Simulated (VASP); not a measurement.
Calculation: r2SCAN meta-GGA, VASP's PBE PAW potentials (set 64) (plane waves; VASP).

A VASP calculation is set up with these files.

### INCAR
```
# general
SYSTEM  = EuS
PREC    = Accurate
ENCUT   = 520
LREAL   = .False.
LASPH   = .True.

# electronic loop
EDIFF   = 1E-7
NELM    = 100
ALGO    = Normal
LMAXMIX = 6
LMIXTAU = .True.

# smearing
ISMEAR  = 0
SIGMA   = 0.05

# functional
METAGGA = R2SCAN

# ions
ISIF    = 2

# output
LWAVE   = .False.
LCHARG  = .False.
```

File POSCAR:
```
EuS
1
    0.0000000000     2.8656751042     2.8656751042
    2.8656751042     0.0000000000     2.8656751042
    2.8656751042     2.8656751042     0.0000000000
Eu S
1 1
Direct
  0.0000000000   0.0000000000   0.0000000000
  0.5000000000   0.5000000000   0.5000000000
```

KPOINTS:
```
Automatic mesh
0
Gamma
8 8 8
0 0 0
```

POTCAR, in this order: Eu_2 S (PBE.64 set). Program: vasp_std.

Output of the run:

**OSZICAR**
```
       N       E                     dE             d eps       ncg     rms          rms(c)
DAV:   1     0.449615809314E+02    0.44962E+02   -0.62128E+03   646   0.118E+03
DAV:   2    -0.355729327751E+02   -0.80535E+02   -0.76026E+02   917   0.295E+02
DAV:   3    -0.419633284894E+02   -0.63904E+01   -0.62795E+01   994   0.688E+01
DAV:   4    -0.421265254687E+02   -0.16320E+00   -0.16293E+00  1052   0.909E+00
DAV:   5    -0.421279449427E+02   -0.14195E-02   -0.14181E-02   992   0.872E-01    0.180E+01
DAV:   6    -0.404621187188E+02    0.16658E+01   -0.14901E+00  1019   0.139E+01    0.111E+01
DAV:   7    -0.403294021227E+02    0.13272E+00   -0.35810E-01   949   0.602E+00    0.250E+00
DAV:   8    -0.405067004742E+02   -0.17730E+00   -0.38101E-01   979   0.769E+00    0.143E+00
DAV:   9    -0.403860578726E+02    0.12064E+00   -0.24557E-01   971   0.507E+00    0.114E+00
DAV:  10    -0.404723813245E+02   -0.86323E-01   -0.96165E-02   965   0.323E+00    0.411E-01
DAV:  11    -0.404718240781E+02    0.55725E-03   -0.79996E-03   936   0.106E+00    0.227E-01
DAV:  12    -0.404714332419E+02    0.39084E-03   -0.19564E-03   797   0.500E-01    0.190E-02
DAV:  13    -0.404711353732E+02    0.29787E-03   -0.31537E-04   762   0.251E-01    0.308E-02
DAV:  14    -0.404712398108E+02   -0.10444E-03   -0.15284E-04   825   0.144E-01    0.796E-03
DAV:  15    -0.404712495292E+02   -0.97183E-05   -0.82399E-06  1059   0.334E-02    0.114E-02
DAV:  16    -0.404712572407E+02   -0.77115E-05   -0.20868E-06   825   0.182E-02    0.911E-03
DAV:  17    -0.404712531191E+02    0.41216E-05   -0.32095E-07   796   0.715E-03    0.470E-03
DAV:  18    -0.404712566177E+02   -0.34986E-05   -0.18729E-06  1000   0.151E-02    0.795E-04
DAV:  19    -0.404712564175E+02    0.20018E-06   -0.16436E-08   487   0.147E-03    0.490E-04
DAV:  20    -0.404712566772E+02   -0.25967E-06   -0.20756E-09   463   0.887E-04    0.513E-04
DAV:  21    -0.404712564568E+02    0.22037E-06   -0.78696E-09   445   0.124E-03    0.221E-04
DAV:  22    -0.404712565003E+02   -0.43524E-07   -0.91100E-10   445   0.696E-04
   1 F= -.40471257E+02 E0= -.40471257E+02  d E =-.377279E-14
```

OUTCAR:
```
------------------------ aborting loop because EDIFF is reached ----------------------------------------
  FORCE on cell =-STRESS in cart. coord.  units (eV):
  Direction    XX          YY          ZZ          XY          YZ          ZX
  --------------------------------------------------------------------------------------
  Total        1.3241127      1.3241127      1.3241127      0.0000000     -0.0000000     -0.0000000
  in kB       45.0738520     45.0738520     45.0738520      0.0000000     -0.0000000     -0.0000000
  external PRESSURE =      45.0738520 kB  Pullay stress =       0.0000000 kB
  volume of cell :       47.07
      direct lattice vectors                 reciprocal lattice vectors
     0.000000000  2.865675104  2.865675104    -0.174478956  0.174478956  0.174478956
     2.865675104  0.000000000  2.865675104     0.174478956 -0.174478956  0.174478956
     2.865675104  2.865675104  0.000000000     0.174478956  0.174478956 -0.174478956
 POSITION                                       TOTAL-FORCE (eV/Angst)
 -----------------------------------------------------------------------------------
      0.00000      0.00000      0.00000         0.000000      0.000000     -0.000000
      2.86568      2.86568      2.86568        -0.000000     -0.000000      0.000000
 -----------------------------------------------------------------------------------
    total drift:                               -0.000000      0.000000      0.000000
  FREE ENERGIE OF THE ION-ELECTRON SYSTEM (eV)
  ---------------------------------------------------
  free  energy   TOTEN  =       -40.4712565003 eV

  energy  without entropy=      -40.4712565003  energy(sigma->0) =      -40.47125650
```
(Selected blocks of OUTCAR.)

OUTCAR:
```
 val. band max:        2.1455204947   @ k =   0.0000   0.0000   0.0000

 cond. band min:       4.3381633787   @ k =   0.5000   0.5000   0.0000


 Fermi energy:         2.3930235881

 k-point     1 :       0.0000    0.0000    0.0000
  band No.  band energies     occupation
      1     -14.1650      2.00000
      2     -14.1650      2.00000
      3     -14.1650      2.00000
      4      -9.5993      2.00000
      5       2.1455      2.00000
      6       2.1455      2.00000
      7       2.1455      2.00000
      8       6.6113      0.00000
      9       6.6113      0.00000
     10       6.6113      0.00000
     11       7.3192      0.00000

 k-point     2 :       0.1250    0.0000    0.0000
  band No.  band energies     occupation
      1     -14.2935      2.00000
      2     -14.1705      2.00000
      3     -14.1705      2.00000
      4      -9.3897      2.00000
      5       1.5134      2.00000
      6       1.8287      2.00000
      7       1.8287      2.00000
      8       6.6793      0.00000
      9       6.9258      0.00000
     10       6.9258      0.00000
     11       8.0613      0.00000

 k-point     3 :       0.2500    0.0000    0.0000
  band No.  band energies     occupation
      1     -14.5705      2.00000
      2     -14.1836      2.00000
      3     -14.1836      2.00000
      4      -8.9014      2.00000
      5       0.3543      2.00000
      6       1.2277      2.00000
      7       1.2277      2.00000
      8       6.9546      0.00000
      9       7.7862      0.00000
     10       7.7862      0.00000
     11       9.5660      0.00000

 k-point     4 :       0.3750    0.0000    0.0000
  band No.  band energies     occupation
      1     -14.8130      2.00000
      2     -14.1966      2.00000
      3     -14.1966      2.00000
      4      -8.4192      2.00000
      5      -0.5816      2.00000
      6       0.7574      2.00000
      7       0.7574      2.00000
      8       7.6803      0.00000
      9       9.0593      0.00000
...
```

The 4f electrons are frozen in the core of the lanthanide potential, so 4f levels, which can set the real gap, and their magnetism are missing.

The compound is EuS in the rock salt structure. This cell is one point of a volume scan, at 0.94 of the reference volume.
